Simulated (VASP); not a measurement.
```yaml
crystal:
  lattice:
    - [-1.59377, 1.59801, 1.57513]
    - [1.59377, -1.59801, 1.57513]
    - [1.59377, 1.59801, -1.57513]
  atoms:
    - { symbol: Mo, position: [0.00000, 0.00000, 0.00000] }
```

The base run (VASP): PBE GGA, plane waves, VASP's PBE PAW potentials (set 64). Numerical set-up: 400 eV cut-off, 15×15×15 Γ-centred mesh, first-order Methfessel-Paxton smearing of 0.10 eV, potentials Mo_sv.

One setting is varied; ΔE counts from the base run. The base run took about 20 core-seconds. Costs are core time on shared hosts, one run each; read them as rough ratios.

Pressures at a finite cut-off, here 400 eV, hold a Pulay part, which wasn't tested here.

```csv
setting,cost over the base run,electronic steps,ΔE (meV/atom),pressure (GPa)
PREC = Low,…,11,…,…
PREC = Normal,within a factor of 2,11,0.0,-4.27
LASPH = .FALSE.,within a factor of 2,11,1.0,-4.29
PREC = Single,within a factor of 2,11,0.2,-4.24
base run,reference,11,0.0,-4.28
ADDGRID = .TRUE.,within a factor of 2,11,0.0,-4.28
LREAL = Auto,about 2 times,11,-0.3,-4.28
```

Question: Some entries are withheld; supply them.

Answer: 
- PREC = Low, cost over the base run: about 1/2
- PREC = Low, ΔE (meV/atom): 0.7
- PREC = Low, pressure (GPa): -4.12

Left out are runs that failed, have no time on record or changed the cell.

The compound is Mo in the bcc structure. The cell was not relaxed at this level, it is distorted from the ideal structure.
